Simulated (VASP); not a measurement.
# B2SbN (P-4m2) in VASP: single point with r2SCAN

Aim: the single point of B2SbN with r2SCAN.

Everything below comes from runs of VASP 6.6.1. Logs are shortened: lines on timing, memory, paths and dates and some standing lists are left out, and cuts for length are marked.

### Step 1. The cell of the first run

Symmetry: P-4m2, No. 115, tetragonal system. Conventional cell: a = 3.156 Å, b = 3.156 Å, c = 4.602 Å, α = 90.00°, β = 90.00°, γ = 90.00°. Within 2.4 Å of N (site symmetry -4m2) lie 4 B at 1.78 Å. B (site symmetry 2mm) has 2 N at 1.78 Å and 2 Sb at 2.17 Å within 2.4 Å. Within 2.9 Å of Sb (site symmetry -4m2) lie 4 B at 2.17 Å.

### Step 2. Single point, r2SCAN

File POSCAR:

```
B2SbN
1.0
    3.1563140651      0.0000000000      0.0000000000
    0.0000000000      3.1563140651      0.0000000000
    0.0000000000      0.0000000000      4.6016431928
N B Sb
1 2 1
Direct
    0.0000000000      0.0000000000      0.0000000000
    0.0000000000      0.5000000000      0.8226586167
    0.5000000000      0.0000000000      0.1773413833
    0.5000000000      0.5000000000      0.5000000000
```

File INCAR.step1:

```
SYSTEM = B2SbN
ALGO = Normal
EDIFF = 1E-5
ENCUT = 660
GGA = PE
GGA_COMPAT = .FALSE.
ISMEAR = -1
LASPH = .TRUE.
LCHARG = .FALSE.
LREAL = .FALSE.
LWAVE = .TRUE.
NBANDS = 16
NELM = 120
PREC = Accurate
SIGMA = 0.02
```

File INCAR.step2:

```
SYSTEM = B2SbN
ALGO = Normal
EDIFF = 1E-6
ENCUT = 660
GGA_COMPAT = .FALSE.
ISIF = 2
ISMEAR = -1
ISTART = 1
LASPH = .TRUE.
LCHARG = .TRUE.
LELF = .TRUE.
LMIXTAU = .TRUE.
LREAL = .FALSE.
LVHAR = .TRUE.
LWAVE = .FALSE.
METAGGA = R2SCAN
NBANDS = 16
NELM = 120
PREC = Accurate
SIGMA = 0.02
```

File KPOINTS:

```
k-points
0
G
  6 6 4
  0 0 0
```

Potentials or basis: VASP PAW PBE potentials, release 64 (N, B, Sb).

Started as:

```bash
$ cat potpaw_PBE.64/N/POTCAR potpaw_PBE.64/B/POTCAR potpaw_PBE.64/Sb/POTCAR > POTCAR
$ cp INCAR.step1 INCAR
$ mpirun -np 1 vasp_std > vasp.out
$ cp INCAR.step2 INCAR
$ mpirun -np 1 vasp_std > vasp.out
```

OUTCAR:

```text
SYSTEM = B2SbN
   EDIFF = 1E-6
   ENCUT = 660
   ISIF = 2
   ISMEAR = -1
   ISTART = 1
   LASPH = .TRUE.
   LREAL = .FALSE.
   METAGGA = R2SCAN
   NELM = 120
   PREC = Accurate

 ion  position               nearest neighbor table
   1  0.000  0.000  0.000-   2 1.78   3 1.78   2 1.78   3 1.78
   2  0.000  0.500  0.823-   1 1.78   1 1.78   4 2.17   4 2.17
   3  0.500  0.000  0.177-   1 1.78   1 1.78   4 2.17   4 2.17
   4  0.500  0.500  0.500-   2 2.17   3 2.17   3 2.17   2 2.17

  LATTYP: Found a simple tetragonal cell.
 ALAT       =     3.1563140651
 C/A-ratio  =     1.4579167655

  Lattice vectors:

 A1 = (   3.1563140651,   0.0000000000,   0.0000000000)
 A2 = (   0.0000000000,   3.1563140651,   0.0000000000)
 A3 = (   0.0000000000,   0.0000000000,   4.6016431928)

Analysis of symmetry for initial positions (statically):
=====================================================================
 Subroutine PRICEL returns:
 Original cell was already a primitive cell.

 Routine SETGRP: Setting up the symmetry group for a
 simple tetragonal supercell.

 Subroutine GETGRP returns: Found  8 space group operations
 (whereof  8 operations were pure point group operations)
 out of a pool of 16 trial point group operations.

The static configuration has the point symmetry D_2d.

Analysis of symmetry for dynamics (positions and initial velocities):
=====================================================================
 Subroutine PRICEL returns:
 Original cell was already a primitive cell.

 Routine SETGRP: Setting up the symmetry group for a
 simple tetragonal supercell.

 Subroutine GETGRP returns: Found  8 space group operations
 (whereof  8 operations were pure point group operations)
 out of a pool of 16 trial point group operations.

The dynamic configuration has the point symmetry D_2d.

 Subroutine INISYM returns: Found  8 space group operations
 (whereof  8 operations are pure point group operations),
 and found     1 'primitive' translations

----------------------------------------------------------------------------------------

                                     Primitive cell

  volume of cell :      45.8430

  direct lattice vectors                    reciprocal lattice vectors
     3.156314065  0.000000000  0.000000000     0.316825252  0.000000000  0.000000000
     0.000000000  3.156314065  0.000000000     0.000000000  0.316825252  0.000000000
     0.000000000  0.000000000  4.601643193     0.000000000  0.000000000  0.217313676

  length of vectors
     3.156314065  3.156314065  4.601643193     0.316825252  0.316825252  0.217313676

  position of ions in fractional coordinates (direct lattice)
     0.000000000  0.000000000  0.000000000
     0.000000000  0.500000000  0.822658617
     0.500000000  0.000000000  0.177341383
     0.500000000  0.500000000  0.500000000

  ion indices of the primitive-cell ions
   primitive index   ion index
                 1           1
                 2           2
                 3           3
                 4           4

----------------------------------------------------------------------------------------

 KPOINTS: k-points

Automatic generation of k-mesh.
 Grid dimensions read from file:
 generate k-points for:    6    6    4

 Generating k-lattice:

  Cartesian coordinates                     Fractional coordinates (reciprocal lattice)
     0.052804209  0.000000000  0.000000000     0.166666667  0.000000000  0.000000000
     0.000000000  0.052804209  0.000000000     0.000000000  0.166666667  0.000000000
     0.000000000  0.000000000  0.054328419     0.000000000  0.000000000  0.250000000

  Length of vectors
     0.052804209  0.052804209  0.054328419

  Shift w.r.t. Gamma in fractional coordinates (k-lattice)
     0.000000000  0.000000000  0.000000000

 Subroutine IBZKPT returns following result:
 ===========================================

 Found     30 irreducible k-points:

 Following reciprocal coordinates:
            Coordinates               Weight
  0.000000  0.000000  0.000000      1.000000
  0.166667  0.000000  0.000000      4.000000
  0.333333  0.000000  0.000000      4.000000
  0.500000  0.000000  0.000000      2.000000
  0.166667  0.166667  0.000000      4.000000
  0.333333  0.166667  0.000000      8.000000
[... 16 lines left out ...]
  0.333333  0.000000  0.500000      4.000000
  0.500000  0.000000  0.500000      2.000000
 [... further k-points ...]
   k-points           NKPTS =     30   k-points in BZ     NKDIM =     30   number of bands    NBANDS=     16
   number of dos      NEDOS =    301   number of ions     NIONS =      4
   total plane-waves  NPLWV =  31360
   dimension x,y,z NGX =    28 NGY =   28 NGZ =   40
   dimension x,y,z NGXF=    56 NGYF=   56 NGZF=   80
   ions per type =               1   2   1
   NGX,Y,Z   is equivalent  to a cutoff of  14.75, 14.75, 14.45 a.u.
   NGXF,Y,Z  is equivalent  to a cutoff of  29.50, 29.50, 28.90 a.u.
 SYSTEM =  B2SbN
   PREC   = accura    normal or accurate (medium, high low for compatibility)
   ISTART =      1    job   : 0-new  1-cont  2-samecut
   ICHARG =      0    charge: 1-file 2-atom 10-const
   ISPIN  =      1    spin polarized calculation?
   LNONCOLLINEAR =      F non collinear calculations
   LSORBIT =      F    spin-orbit coupling
   LASPH  =      T    aspherical Exc in radial PAW
   ENCUT  =  660.0 eV  48.51 Ry    6.96 a.u.   6.61  6.61  9.64*2*pi/ulx,y,z
   NELM   =    120;   NELMIN=  2; NELMDL=  0     # of ELM steps
   EDIFF  = 0.1E-05   stopping-criterion for ELM
   LREAL  =      F    real-space projection
   EDIFFG = 0.1E-04   stopping-criterion for IOM
   NSW    =      0    number of steps for IOM
   IBRION =     -1    ionic relax: 0-MD 1-quasi-New 2-CG
   NFREE  =      0    steps in history (QN), initial steepest desc. (CG)
   ISIF   =      2    stress and relaxation
   ISYM   =      2    0-nonsym 1-usesym 2-fastsym
   POTIM  = 0.5000    time-step for ionic-motion
   TEBEG  =    0.0;   TEEND  =   0.0 temperature during run
   PSTRESS=    0.0 pullay stress
   NELECT =      16.0000    total number of electrons
   NUPDOWN=      -1.0000    fix difference up-down
   EMIN   =  10.00;   EMAX   =-10.00  energy-range for DOS
   EFERMI =   0.00;   METHOD = LEGACY
   ISMEAR =    -1;   SIGMA  =   0.02  broadening in eV -4-tet -1-fermi 0-gaus
   EFERMI_NEDOS =   21; number of points for ismear=-14 and -15
   IALGO  =     38    algorithm
   IMIX   =      4    mixing-type and parameters
     AMIX     =   0.40;   BMIX     =  1.00
     AMIX_MAG =   1.60;   BMIX_MAG =  1.00
  volume/ion in A,a.u.               =      11.46        77.34
  Fermi-wavevector in a.u.,A,eV,Ry     =   1.152631  2.178157 18.076138  1.328559
  Thomas-Fermi vector in A             =   2.289281
   LORBIT       =      0    0 simple, 1 ext, 2 COOP (PROOUT), +10 PAW based schemes
   METAGGA = R2SCAN    functional components
   LHFCALC =     F    Hartree Fock is set to
   AEXX    =    0.0000 exact exchange contribution
   IVDW    =     0    specifies the selected vdW correction
   LEPSILON=     F    determine dielectric tensor
   LRPA    =     F    only Hartree local field effects (RPA)
 non-spin polarized calculation
  energy-cutoff  :      660.00
  volume of cell :       45.84
 maximum number of plane-waves:      1795
 NGX is ok and might be reduce to    28
   NGX = 13   NGY = 13   NGZ = 19

 number of electron      16.0000000 magnetization

 Free energy of the ion-electron system (eV)
  ---------------------------------------------------
  ext. energy  EPLUGINS =         0.00000000
  ---------------------------------------------------
  free energy    TOTEN  =       -46.61400496 eV

  energy without entropy =      -46.61318373  energy(sigma->0) =      -46.61359435

 E-fermi :   9.1977     XC(G=0): -11.7837

 val. band max:        9.1780992944   @ k =   0.1667   0.0000   0.0000
 cond. band min:       9.2527813933   @ k =   0.5000   0.0000   0.5000
 fundamental gap:      0.0746820989
 Fermi energy:         9.1976520601

 k-point     1 :       0.0000    0.0000    0.0000
  band No.  band energies     occupation
      1     -10.2072      2.00000
      2      -4.3596      2.00000
      3      -0.9267      2.00000
      4       2.3878      2.00000
      5       2.3878      2.00000
      6       7.5695      2.00000
[... 8 lines left out ...]
     15      18.2523      0.00000
     16      19.9841      0.00000

 k-point     2 :       0.1667    0.0000    0.0000
  band No.  band energies     occupation
      1      -9.9718      2.00000
      2      -4.2141      2.00000
      3      -0.6709      2.00000
      4       1.4376      2.00000
      5       2.5758      2.00000
      6       6.6705      2.00000
[... 8 lines left out ...]
     15      19.4646      0.00000
     16      19.4748      0.00000

 k-point     3 :       0.3333    0.0000    0.0000
  band No.  band energies     occupation
      1      -9.4034      2.00000
      2      -4.1540      2.00000
      3      -0.2362      2.00000
      4       1.0254      2.00000
      5       3.0026      2.00000
      6       3.9912      2.00000
[... 8 lines left out ...]
     15      18.3677      0.00000
     16      19.5754      0.00000

 k-point     4 :       0.5000    0.0000    0.0000
  band No.  band energies     occupation
      1      -9.0397      2.00000
      2      -4.3766      2.00000
      3       0.5694      2.00000
      4       1.2946      2.00000
      5       2.7022      2.00000
      6       3.0364      2.00000
[... 8 lines left out ...]
     15      17.7884      0.00000
     16      18.1634      0.00000
[... 324 lines left out ...]
 k-point    22 :       0.1667    0.0000    0.5000
  band No.  band energies     occupation
      1      -9.6645      2.00000
      2      -5.5689      2.00000
      3       0.5040      2.00000
      4       2.7925      2.00000
      5       3.2789      2.00000
      6       4.1372      2.00000
[... 8 lines left out ...]
     15      17.4523      0.00000
     16      18.6826      0.00000

 k-point    23 :       0.3333    0.0000    0.5000
  band No.  band energies     occupation
      1      -9.2080      2.00000
      2      -4.4336      2.00000
      3      -1.3089      2.00000
      4       0.9914      2.00000
      5       3.0987      2.00000
      6       5.0462      2.00000
[... 8 lines left out ...]
     15      16.9842      0.00000
     16      19.1714      0.00000

 k-point    24 :       0.5000    0.0000    0.5000
  band No.  band energies     occupation
      1      -8.9323      2.00000
      2      -3.3942      2.00000
      3      -1.8242      2.00000
      4      -0.9757      2.00000
      5       3.2680      2.00000
      6       5.6409      2.00000
[... 8 lines left out ...]
     15      18.0298      0.00000
     16      19.2771      0.00000

 [... further k-points ...]
[... 5 lines left out ...]
  --------------------------------------------------------------------------------------
  -------------------------------------------------------------------------------------
  Total        0.2410047      0.2410047      0.3372781      0.0000000      0.0000000      0.0000000
  in kB        8.4229220      8.4229220     11.7875994      0.0000000      0.0000000      0.0000000
  external PRESSURE =       9.5444811 kB  Pullay stress =       0.0000000 kB

 VOLUME and BASIS-vectors are now :
 -----------------------------------------------------------------------------
  energy-cutoff  :      660.00
  volume of cell :       45.84
      direct lattice vectors                 reciprocal lattice vectors
     3.156314065  0.000000000  0.000000000     0.316825252  0.000000000  0.000000000
     0.000000000  3.156314065  0.000000000     0.000000000  0.316825252  0.000000000
     0.000000000  0.000000000  4.601643193     0.000000000  0.000000000  0.217313676

 POSITION                                       TOTAL-FORCE (eV/Angst)
 -----------------------------------------------------------------------------------
      0.00000      0.00000      0.00000        -0.000000     -0.000000      0.000000
      0.00000      1.57816      3.78558         0.000000      0.000000      0.227196
      1.57816      0.00000      0.81606         0.000000     -0.000000     -0.227196
      1.57816      1.57816      2.30082         0.000000     -0.000000      0.000000
 -----------------------------------------------------------------------------------
    total drift:                               -0.000000      0.000000     -0.000000

  FREE ENERGIE OF THE ION-ELECTRON SYSTEM (eV)
  ---------------------------------------------------
  free  energy   TOTEN  =       -46.6140049561 eV

  energy  without entropy=      -46.6131837346  energy(sigma->0) =      -46.61359435
```

Run time: 96 s. Hardware: 1 thread of Intel Xeon (Emerald Rapids), shared host; peak memory 0.2 GiB.

What came out:

| Quantity | Value |
| --- | --- |
| Free energy | -46.6140 eV |
| Pressure | 1.0 GPa |
| Largest force | 0.227 eV/Å |
| Band gap on the k mesh | zero (bands 8 and 9 overlap by 0.45 eV) |

Forces on the atoms (eV/Å):
```
N    0.000  0.000  0.000
B    0.000  0.000  0.227
B    0.000  0.000 -0.227
Sb   0.000  0.000  0.000
```

Caveat: semilocal functionals underestimate gaps, and a narrow one can read as zero; the PAW data sets were made with another functional, which shifts forces and pressure a little; spin-orbit coupling is left out, which moves the levels of the heavy elements.

The gap in the log of VASP goes by the Fermi energy; the results here count the filled bands.